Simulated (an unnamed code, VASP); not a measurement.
## SiTe2 in two plane-wave programs

Wanted: the spread between two codes on one cell, functional and k mesh. The cell is taken from a series of runs on this material, whose earlier steps may have relaxed, scaled, displaced or heated it; both programs get it as it stands.

Method: plane waves, with VASP 6.6.1 beside it; PBE, in the unnamed code.

### 1. The starting structure

The cell holds 3 atoms: 1 Si and 2 Te. Its edges and angles: a = 3.721 Å, b = 3.614 Å, c = 31.000 Å, α = 90.0°, β = 90.0°, γ = 121.0°. Vacuum lies along c.

Structure file:

```xyz
3
Lattice="3.7212 0.0000 0.0000 -1.8606 3.0987 0.0000 0.0000 0.0000 31.0000" Properties=species:S:1:pos:R:3
Si    0.0000    2.0459   10.0000
Te    1.8606    1.0428   11.8830
Te    1.8606    1.0428    8.1170
```

### 2. VASP: zone-centre phonons, PBE

Second derivatives magnify differences that forces hide, and they need a tight electronic threshold.

Lines of VASP's logs that name or quote its potential files are left out.

INCAR reads:

```
SYSTEM = SiTe2
PREC = Accurate
ENCUT = 500
EDIFF = 1E-08
NELM = 120
ISMEAR = 1
SIGMA = 0.2
LREAL = .FALSE.
ALGO = Normal
GGA = PE
NBANDS = 14
LORBIT = 11
LWAVE = .FALSE.
LCHARG = .FALSE.
ISIF = 2
IBRION = 8
LASPH = .TRUE.
GGA_COMPAT = .FALSE.
NELMDL = -8
KPAR = 2
```

POSCAR reads:

```
SiTe2
1.0
    3.7211628896      0.0000000000      0.0000000000
   -1.8605814448      3.0986746096      0.0000000000
    0.0000000000      0.0000000000     31.0000000000
Si Te
1 2
Direct
    0.3301270734      0.6602541468      0.3225806452
    0.6682697966      0.3365395933      0.3833212737
    0.6682697966      0.3365395933      0.2618400167
```

KPOINTS reads:

```
Automatic mesh
0
Gamma
15 15 1
0 0 0
```

Potentials, in the order of the species: Si and Te (PBE family, release 64).

The run is started by

```
$ mpirun -np 2 vasp_std
```

Numbers of over 12 decimals in the logs are rounded to 6 here.

What it wrote:

```text
[banner, memory and clock lines left out]
running    2 mpi-ranks, on    1 nodes
 distrk:  each k-point on    1 cores,    2 groups
 distr:  one band on    1 cores,    1 groups

 POSCAR found type information on POSCAR SiTe
 POSCAR found :  2 types and       3 ions
 LDA part: xc-table for (Slater+PW92), standard interpolation
 POSCAR, INCAR and KPOINTS ok, starting setup
 FFT: planning ... GRIDC
 FFT: planning ... GRID_SOFT
 FFT: planning ... GRID
 WAVECAR not read
 entering main loop
       N       E                     dE             d eps       ncg     rms          rms(c)
DAV:   1     0.101492705138E+03    0.10149E+03   -0.42719E+03  1792   0.735E+02
DAV:   2    -0.829211551557E+00   -0.10232E+03   -0.93685E+02  2940   0.121E+02
DAV:   3    -0.105852170740E+02   -0.97560E+01   -0.95771E+01  2428   0.469E+01
DAV:   4    -0.108658955817E+02   -0.28068E+00   -0.28006E+00  2376   0.981E+00
DAV:   5    -0.108760056375E+02   -0.10110E-01   -0.10110E-01  2910   0.199E+00
DAV:   6    -0.108761270442E+02   -0.12141E-03   -0.12141E-03  2510   0.181E-01
DAV:   7    -0.108761313112E+02   -0.42669E-05   -0.42670E-05  2892   0.319E-02
DAV:   8    -0.108761314047E+02   -0.93521E-07   -0.93572E-07  2574   0.361E-03    0.806E+00
DAV:   9    -0.108098743844E+02    0.66257E-01   -0.77579E-02  2260   0.202E+00    0.448E+00
DAV:  10    -0.107992801475E+02    0.10594E-01   -0.45423E-02  2416   0.123E+00    0.565E-01
DAV:  11    -0.107991106097E+02    0.16954E-03   -0.40560E-03  2388   0.401E-01    0.298E-01
DAV:  12    -0.107989263011E+02    0.18431E-03   -0.50117E-04  2674   0.135E-01    0.115E-01
DAV:  13    -0.107988147378E+02    0.11156E-03   -0.15551E-04  2428   0.682E-02    0.273E-02
DAV:  14    -0.107988323193E+02   -0.17582E-04   -0.20359E-05  2352   0.247E-02    0.169E-02
[...]
DAV:  21    -0.107990894932E+02   -0.45278E-05   -0.79708E-08  2186   0.865E-04    0.217E-04
DAV:  22    -0.107990909784E+02   -0.14852E-05   -0.15114E-08  2234   0.347E-04    0.906E-05
DAV:  23    -0.107990923083E+02   -0.13299E-05   -0.20812E-08  2142   0.377E-04    0.114E-04
DAV:  24    -0.107990928547E+02   -0.54647E-06   -0.39025E-09  1872   0.188E-04    0.313E-05
DAV:  25    -0.107990931372E+02   -0.28245E-06   -0.13152E-09  1604   0.122E-04    0.517E-05
DAV:  26    -0.107990932141E+02   -0.76908E-07    0.30615E-10  1704   0.552E-05    0.233E-05
DAV:  27    -0.107990932365E+02   -0.22374E-07    0.54755E-10  1522   0.283E-05    0.113E-05
DAV:  28    -0.107990932435E+02   -0.70751E-08    0.60921E-10  1484   0.170E-05
   1 F= -.10799093E+02 E0= -.10800750E+02  d E =0.496950E-02
 Linear response reoptimize wavefunctions to high precision
DAV:   1    -0.107990932441E+02   -0.58321E-09    0.63001E-10  1738   0.688E-06
DAV:   2    -0.107990932442E+02   -0.33197E-10    0.63298E-10  1478   0.302E-06
 Linear response DOF=           6
 Linear response progress:
  Degree of freedom:   1/  6
       N       E                     dE             d eps       ncg     rms          rms(c)
RMM:   1    -0.166776092251E-01   -0.16678E-01    0.60789E-03  7397   0.738E-01
RMM:   2    -0.150167296461E-01    0.16609E-02   -0.10748E-03  5040   0.181E-01    0.652E-02
RMM:   3    -0.150009866379E-01    0.15743E-04   -0.45474E-05  5013   0.422E-02    0.374E-02
RMM:   4    -0.150001862312E-01    0.80041E-06   -0.13466E-05  5098   0.238E-02    0.437E-03
RMM:   5    -0.149946998350E-01    0.54864E-05   -0.74718E-07  5422   0.606E-03    0.173E-03
RMM:   6    -0.149903340732E-01    0.43658E-05   -0.81118E-08  5461   0.153E-03    0.491E-04
RMM:   7    -0.149906600822E-01   -0.32601E-06   -0.95673E-09  5442   0.550E-04    0.129E-04
RMM:   8    -0.149911609660E-01   -0.50088E-06   -0.62776E-09  5629   0.177E-04    0.294E-05
RMM:   9    -0.149910526240E-01    0.10834E-06   -0.29664E-09  5627   0.635E-05    0.125E-05
RMM:  10    -0.149910085103E-01    0.44114E-07   -0.59188E-10  5788   0.194E-05    0.317E-06
RMM:  11    -0.149910131231E-01   -0.46128E-08    0.88711E-10  5517   0.955E-06    0.813E-07
 first order change of Fermi-energy   0.36009E-03
 force on displaced ion       1 direction 1 :  -2.130   0.004   0.000
 Linear response progress:
  Degree of freedom:   2/  6
       N       E                     dE             d eps       ncg     rms          rms(c)
RMM:   1    -0.163720976803E-01   -0.16372E-01    0.32116E-03  4154   0.723E-01
RMM:   2    -0.146347841268E-01    0.17373E-02   -0.10578E-03  2836   0.178E-01    0.629E-02
RMM:   3    -0.146186784761E-01    0.16106E-04   -0.46592E-05  2835   0.421E-02    0.359E-02
RMM:   4    -0.146187188147E-01   -0.40339E-07   -0.15252E-05  2941   0.243E-02    0.436E-03
RMM:   5    -0.146111740912E-01    0.75447E-05   -0.91509E-07  3075   0.629E-03    0.173E-03
RMM:   6    -0.146065814336E-01    0.45927E-05   -0.73735E-08  3092   0.153E-03    0.542E-04
RMM:   7    -0.146067052064E-01   -0.12377E-06   -0.82910E-09  3109   0.554E-04    0.138E-04
RMM:   8    -0.146072882843E-01   -0.58308E-06   -0.24927E-09  3135   0.192E-04    0.389E-05
RMM:   9    -0.146071923052E-01    0.95979E-07    0.55389E-10  3192   0.712E-05    0.159E-05
RMM:  10    -0.146071270635E-01    0.65242E-07    0.23103E-09  3260   0.301E-05    0.707E-06
RMM:  11    -0.146071464119E-01   -0.19348E-07    0.26667E-09  3224   0.280E-05    0.347E-06
RMM:  12    -0.146071440793E-01    0.23326E-08   -0.12861E-09  3366   0.198E-05    0.217E-06
 first order change of Fermi-energy   0.26231E-01
 force on displaced ion       1 direction 2 :   0.000  -2.161   0.000
 Linear response progress:
  Degree of freedom:   3/  6
       N       E                     dE             d eps       ncg     rms          rms(c)
RMM:   1    -0.340199898230E-01   -0.34020E-01    0.45058E-02  4529   0.922E-01
RMM:   2    -0.315460490490E-01    0.24739E-02   -0.21787E-03  2907   0.274E-01    0.155E-01
RMM:   3    -0.315703651394E-01   -0.24316E-04   -0.16474E-04  2896   0.737E-02    0.749E-02
RMM:   4    -0.316322024262E-01   -0.61837E-04   -0.41962E-05  3191   0.300E-02    0.306E-02
RMM:   5    -0.316000761701E-01    0.32126E-04   -0.23679E-05  3083   0.175E-02    0.104E-02
RMM:   6    -0.316100744882E-01   -0.99983E-05   -0.17956E-06  3095   0.832E-03    0.454E-03
RMM:   7    -0.316076398075E-01    0.24347E-05   -0.11332E-07  3165   0.217E-03    0.580E-04
RMM:   8    -0.316092664215E-01   -0.16266E-05   -0.75563E-08  3206   0.958E-04    0.274E-04
RMM:   9    -0.316096506234E-01   -0.38420E-06   -0.26395E-08  3267   0.483E-04    0.161E-04
RMM:  10    -0.316091332176E-01    0.51741E-06   -0.30299E-08  3157   0.398E-04    0.828E-05
RMM:  11    -0.316091249065E-01    0.83111E-08   -0.22164E-08  3287   0.374E-04    0.545E-05
 first order change of Fermi-energy   0.13929E-05
 force on displaced ion       1 direction 3 :   0.000   0.001  -1.461
 Linear response progress:
  Degree of freedom:   4/  6
       N       E                     dE             d eps       ncg     rms          rms(c)
RMM:   1    -0.390650137926E-01   -0.39065E-01    0.31394E-02  7443   0.987E-01
RMM:   2    -0.387129343924E-01    0.35208E-03   -0.17604E-03  5100   0.261E-01    0.470E-02
RMM:   3    -0.387380414066E-01   -0.25107E-04   -0.10141E-04  5127   0.603E-02    0.354E-02
RMM:   4    -0.387431940332E-01   -0.51526E-05   -0.86702E-06  5418   0.198E-02    0.198E-02
RMM:   5    -0.387551237341E-01   -0.11930E-04   -0.18564E-06  5203   0.116E-02    0.234E-03
RMM:   6    -0.387516966178E-01    0.34271E-05   -0.65633E-08  5616   0.299E-03    0.921E-04
RMM:   7    -0.387497545915E-01    0.19420E-05    0.16529E-09  5525   0.815E-04    0.483E-04
RMM:   8    -0.387490020770E-01    0.75251E-06    0.22918E-08  5514   0.350E-04    0.188E-04
RMM:   9    -0.387492573717E-01   -0.25529E-06   -0.79833E-09  5741   0.136E-04    0.510E-05
RMM:  10    -0.387494225369E-01   -0.16517E-06    0.60749E-09  5841   0.486E-05    0.144E-05
RMM:  11    -0.387494478277E-01   -0.25291E-07    0.40578E-10  5668   0.212E-05    0.330E-06
RMM:  12    -0.387494519926E-01   -0.41650E-08   -0.91634E-09  6021   0.685E-06    0.119E-06
 first order change of Fermi-energy   0.23845E-03
 force on displaced ion       2 direction 1 :  -1.029  -0.005   0.004
 Linear response progress:
  Degree of freedom:   5/  6
       N       E                     dE             d eps       ncg     rms          rms(c)
RMM:   1    -0.380092103934E-01   -0.38009E-01    0.28506E-02  4243   0.968E-01
RMM:   2    -0.376391859959E-01    0.37002E-03   -0.16510E-03  2892   0.255E-01    0.453E-02
RMM:   3    -0.376614397692E-01   -0.22254E-04   -0.93942E-05  2902   0.588E-02    0.337E-02
RMM:   4    -0.376619800242E-01   -0.54025E-06   -0.66372E-06  3057   0.192E-02    0.197E-02
RMM:   5    -0.376696208054E-01   -0.76408E-05   -0.87064E-06  3139   0.123E-02    0.736E-03
RMM:   6    -0.376632362629E-01    0.63845E-05    0.14572E-06  3135   0.500E-03    0.163E-03
RMM:   7    -0.376584092962E-01    0.48270E-05    0.35383E-07  3140   0.161E-03    0.550E-04
RMM:   8    -0.376563228096E-01    0.20865E-05    0.11712E-07  3201   0.507E-04    0.190E-04
RMM:   9    -0.376564018556E-01   -0.79046E-07    0.34606E-08  3245   0.156E-04    0.920E-05
RMM:  10    -0.376565987223E-01   -0.19687E-06    0.27835E-09  3189   0.730E-05    0.179E-05
RMM:  11    -0.376566233006E-01   -0.24578E-07   -0.40981E-09  3277   0.315E-05    0.666E-06
RMM:  12    -0.376566129442E-01    0.10356E-07   -0.11374E-08  3320   0.173E-05    0.443E-06
RMM:  13    -0.376566183192E-01   -0.53750E-08   -0.11799E-08  3288   0.264E-05    0.205E-06
 first order change of Fermi-energy  -0.13147E-01
 force on displaced ion       2 direction 2 :  -0.000  -0.965   0.011
 Linear response progress:
  Degree of freedom:   6/  6
       N       E                     dE             d eps       ncg     rms          rms(c)
RMM:   1    -0.824440758566E-01   -0.82444E-01    0.56127E-02  4149   0.107E+00
RMM:   2    -0.816333949581E-01    0.81068E-03   -0.26427E-03  2918   0.307E-01    0.849E-02
RMM:   3    -0.816115735773E-01    0.21821E-04   -0.19538E-04  2958   0.815E-02    0.629E-02
RMM:   4    -0.815907338451E-01    0.20840E-04   -0.45545E-05  3087   0.345E-02    0.252E-02
RMM:   5    -0.815881171890E-01    0.26167E-05   -0.13417E-05  3158   0.165E-02    0.121E-02
RMM:   6    -0.815845234527E-01    0.35937E-05   -0.34950E-06  3098   0.717E-03    0.863E-03
RMM:   7    -0.815879864471E-01   -0.34630E-05   -0.40843E-07  3160   0.342E-03    0.140E-03
RMM:   8    -0.815876528912E-01    0.33356E-06   -0.31331E-08  3159   0.984E-04    0.664E-04
RMM:   9    -0.815887224715E-01   -0.10696E-05   -0.40859E-08  3275   0.715E-04    0.319E-04
RMM:  10    -0.815893108559E-01   -0.58838E-06   -0.63374E-09  3324   0.253E-04    0.203E-04
RMM:  11    -0.815912683082E-01   -0.19575E-05   -0.66198E-08  3234   0.671E-04    0.158E-04
RMM:  12    -0.815912744386E-01   -0.61304E-08   -0.51051E-10  3379   0.128E-04    0.123E-04
 first order change of Fermi-energy   0.38600E+00
 force on displaced ion       2 direction 3 :  -0.000  -0.012  -3.348
 Linear response finished
```

Parts of OUTCAR (step 2):

```text
ion  position               nearest neighbor table
   1  0.330  0.660  0.323-   2 2.82   3 2.82   2 2.83   3 2.83   2 2.83   3 2.83
   2  0.668  0.337  0.383-   1 2.82   1 2.83   1 2.83
   3  0.668  0.337  0.262-   1 2.82   1 2.83   1 2.83

  LATTYP: Found a base centered orthorhombic cell.
 ALAT       =     3.7211628896
 B/A-ratio  =     1.6654334688
 C/A-ratio  =     8.3307291080

 Subroutine GETGRP returns: Found  4 space group operations
 (whereof  2 operations were pure point group operations)

The static configuration has the point symmetry C_1h.
 The point group associated with its full space group is C_2v.

 Found     64 irreducible k-points:

   k-points           NKPTS =     64   k-points in BZ     NKDIM =     64   number of bands    NBANDS=     14

   dimension x,y,z NGX =    28 NGY =   28 NGZ =  240
   dimension x,y,z NGXF=    56 NGYF=   56 NGZF=  480

   ENCUT  =  500.0 eV  36.75 Ry    6.06 a.u.   6.78  6.59 56.52*2*pi/ulx,y,z

   NELECT =      16.0000    total number of electrons

 k-points in reciprocal lattice and weights: Automatic mesh
   0.00000000  0.00000000  0.00000000       0.004
   0.06666667  0.00000000  0.00000000       0.018
   0.13333333  0.00000000  0.00000000       0.018
   0.20000000 -0.00000000  0.00000000       0.018
   0.26666667  0.00000000  0.00000000       0.018
   0.33333333 -0.00000000  0.00000000       0.018
   0.40000000  0.00000000  0.00000000       0.018
   0.46666667  0.00000000  0.00000000       0.018
   0.00000000  0.06666667  0.00000000       0.009
[...]
0.00000000  0.46666667  0.00000000       0.009
   0.06666667  0.46666667  0.00000000       0.009

 average (electrostatic) potential at core
       1 -92.2873       2 -96.8047       3 -96.8047

  Total       -1.2031856     -0.8761828      0.0173252      0.0000000      0.0000000      0.0000000
  in kB       -5.3929560     -3.9272538      0.0776555      0.0000000      0.0000000      0.0000000
  external PRESSURE =      -3.0808514 kB  Pullay stress =       0.0000000 kB

  energy-cutoff  :      500.00
  volume of cell :      357.45
      direct lattice vectors                 reciprocal lattice vectors
     3.721162890  0.000000000  0.000000000     0.268733197  0.161359311  0.000000000
    -1.860581445  3.098674610  0.000000000     0.000000000  0.322718622  0.000000000
     0.000000000  0.000000000 31.000000000     0.000000000  0.000000000  0.032258065

 POSITION                                       TOTAL-FORCE (eV/Angst)
 -----------------------------------------------------------------------------------
      0.00000      2.04591     10.00000         0.000000     -0.000199      0.000000
      1.86058      1.04283     11.88296         0.000000      0.000099      0.005890
      1.86058      1.04283      8.11704         0.000000      0.000099     -0.005890
 -----------------------------------------------------------------------------------
    total drift:                                0.000000     -0.000106     -0.000004

 Eigenvectors and eigenvalues of the dynamical matrix
 ----------------------------------------------------

   1 f  =    4.567799 THz    28.700326 2PiTHz  152.365368 cm-1    18.890889 meV
             X         Y         Z           dx          dy          dz
      0.000000  2.045913 10.000000     0.000000    0.949316    0.000000
      1.860581  1.042827 11.882959    -0.000000   -0.222149   -0.007014
      1.860581  1.042827  8.117041    -0.000000   -0.222149    0.007014

   2 f  =    4.535047 THz    28.494541 2PiTHz  151.272886 cm-1    18.755439 meV
             X         Y         Z           dx          dy          dz
      0.000000  2.045913 10.000000     0.949300   -0.000000   -0.000000
      1.860581  1.042827 11.882959    -0.222295    0.000000    0.000000
      1.860581  1.042827  8.117041    -0.222295    0.000000   -0.000000

   3 f  =    3.756324 THz    23.601680 2PiTHz  125.297483 cm-1    15.534901 meV
             X         Y         Z           dx          dy          dz
      0.000000  2.045913 10.000000     0.000000    0.000000   -0.949181
      1.860581  1.042827 11.882959    -0.000000   -0.003746    0.222518
      1.860581  1.042827  8.117041     0.000000    0.003746    0.222518

   4 f  =    3.380334 THz    21.239263 2PiTHz  112.755793 cm-1    13.979930 meV
             X         Y         Z           dx          dy          dz
      0.000000  2.045913 10.000000     0.000000    0.009227   -0.000000
      1.860581  1.042827 11.882959    -0.000000   -0.002609    0.707072
      1.860581  1.042827  8.117041     0.000000   -0.002609   -0.707072

   5 f  =    1.381877 THz     8.682592 2PiTHz   46.094472 cm-1     5.714984 meV
             X         Y         Z           dx          dy          dz
      0.000000  2.045913 10.000000     0.000000    0.000000   -0.000000
      1.860581  1.042827 11.882959    -0.707107   -0.000000    0.000000
      1.860581  1.042827  8.117041     0.707107    0.000000   -0.000000

   6 f  =    1.280115 THz     8.043198 2PiTHz   42.700030 cm-1     5.294127 meV
             X         Y         Z           dx          dy          dz
      0.000000  2.045913 10.000000    -0.000000    0.000000   -0.005052
      1.860581  1.042827 11.882959    -0.000000    0.707097    0.001129
      1.860581  1.042827  8.117041     0.000000   -0.707097    0.001129

   7 f/i=    0.000694 THz     0.004363 2PiTHz    0.023162 cm-1     0.002872 meV
             X         Y         Z           dx          dy          dz
      0.000000  2.045913 10.000000     0.000000    0.000000   -0.314692
      1.860581  1.042827 11.882959     0.000000   -0.000053   -0.671181
      1.860581  1.042827  8.117041     0.000000    0.000053   -0.671181

   8 f/i=    0.002354 THz     0.014791 2PiTHz    0.078525 cm-1     0.009736 meV
             X         Y         Z           dx          dy          dz
      0.000000  2.045913 10.000000     0.314373    0.000000    0.000000
      1.860581  1.042827 11.882959     0.671256    0.000000    0.000000
      1.860581  1.042827  8.117041     0.671256    0.000000    0.000000

   9 f/i=    0.003860 THz     0.024253 2PiTHz    0.128754 cm-1     0.015963 meV
             X         Y         Z           dx          dy          dz
      0.000000  2.045913 10.000000     0.000000   -0.314187   -0.000000
      1.860581  1.042827 11.882959     0.000000   -0.671299   -0.000427
      1.860581  1.042827  8.117041     0.000000   -0.671299    0.000427

 ELASTIC MODULI CONTR FROM IONIC RELAXATION (kBar)
 Direction    XX          YY          ZZ          XY          YZ          ZX
 --------------------------------------------------------------------------------
 XX         -22.1914    -20.8015    -62.7474     -0.0000     -0.0000     -0.0000
 YY         -20.8015    -32.0476    -71.2367     -0.0000      0.0000     -0.0000
 ZZ         -62.7474    -71.2367   -189.7124     -0.0000     -0.0000     -0.0000
 XY          -0.0000     -0.0000     -0.0000    -15.6915      0.0000      0.0000
 YZ          -0.0000      0.0000     -0.0000      0.0000     -3.7773      0.0000
 ZX          -0.0000     -0.0000     -0.0000      0.0000      0.0000    -64.9331
 --------------------------------------------------------------------------------
```

Energies printed during the response cycles are not total energies of the cell.

(Part 1 of 2 ends here.)

[Lines on the potential files, build, host, timing and source positions are cut from VASP's logs without a mark.]

[Logs are printed without paths, hosts, clocks, repeated set-up lines and the standing remarks that a program may print on its own settings, such as how far it seeks lower states.]

[Hosts, paths, dates, database ids (printed as entryN), source tags and the programs' standing remarks are cut or masked in the printed files.]

[VASP runs that did not converge can be left out without a line of their own.]
